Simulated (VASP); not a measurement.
Data:

```xyz
9
Lattice="4.7699 0.0000 0.0000 -2.3850 4.1309 0.0000 0.0000 0.0000 6.5621" Properties=species:S:1:pos:R:3 pbc="T T T"
Ta     2.3850     0.0000     6.5621
Ta     1.1925     2.0654     4.3747
Ta     3.5774     2.0654     2.1874
Si     0.0000     1.3109     6.5621
Si     3.6347     0.6554     4.3747
Si     1.2497     3.4754     2.1874
Si     2.3850     2.8200     6.5621
Si    -1.2497     3.4754     4.3747
Si     1.1352     0.6554     2.1874
```

Computed with r2SCAN+rVV10, VASP's PBE PAW potentials (set 64) (plane waves; VASP). Settings: 400 eV cut-off, 8×8×5 Γ-centred mesh, tetrahedra with Blöchl corrections, potentials Ta_pv Si.

Unless said otherwise, spin-orbit coupling is left out, though it shifts the bands of the heavy elements here.

Task: Tabulate the total density of states (states/eV per cell) against energy (eV; zero at the valence-band maximum or, without a gap, the Fermi level).

Result: 
| E (eV) | DOS (states/eV) |
|---|---|
| -9.98 | 1.84 |
| -9.78 | 2.00 |
| -9.48 | 2.47 |
| -9.28 | 2.81 |
| -9.09 | 1.62 |
| -8.89 | 1.37 |
| -8.59 | 1.88 |
| -8.39 | 1.97 |
| -8.19 | 2.75 |
| -7.89 | 1.71 |
| -7.70 | 1.90 |
| -7.50 | 2.70 |
| -7.30 | 2.78 |
| -7.00 | 1.67 |
| -6.80 | 1.38 |
| -6.60 | 1.38 |
| -6.31 | 2.56 |
| -6.11 | 4.33 |
| -5.91 | 2.98 |
| -5.71 | 2.12 |
| -5.41 | 2.61 |
| -5.21 | 2.03 |
| -5.01 | 4.23 |
| -4.72 | 3.56 |
| -4.52 | 2.23 |
| -4.32 | 2.63 |
| -4.12 | 3.80 |
| -3.82 | 2.60 |
| -3.62 | 4.54 |
| -3.43 | 3.98 |
| -3.13 | 7.38 |
| -2.93 | 7.29 |
| -2.73 | 5.80 |
| -2.43 | 11.1 |
| -2.23 | 12.6 |
| -2.04 | 5.42 |
| -1.84 | 5.17 |
| -1.54 | 3.87 |
| -1.34 | 3.56 |
| -1.14 | 2.90 |
| -0.85 | 1.68 |
| -0.65 | 1.61 |
| -0.45 | 1.56 |
| -0.25 | 1.84 |
| 0.05 | 3.08 |
| 0.25 | 2.32 |
| 0.45 | 1.82 |
| 0.74 | 1.98 |
| 0.94 | 2.08 |
| 1.14 | 2.27 |
| 1.34 | 1.84 |
| 1.64 | 3.44 |
| 1.83 | 2.78 |
| 2.03 | 4.23 |
| 2.33 | 3.39 |
| 2.53 | 8.33 |
Only 34 bands were computed, so the density of states can be too low near the top of this range.
Within 2 eV below the Fermi level the largest weight inside VASP's projection spheres is Ta d, then Si p.

The structure comes from a measured TaSi2 entry (P6_422) of the Crystallography Open Database, whose conditions weren't checked. It was relaxed first. The electron count is odd and the run is not spin-polarised, which forces a metal.
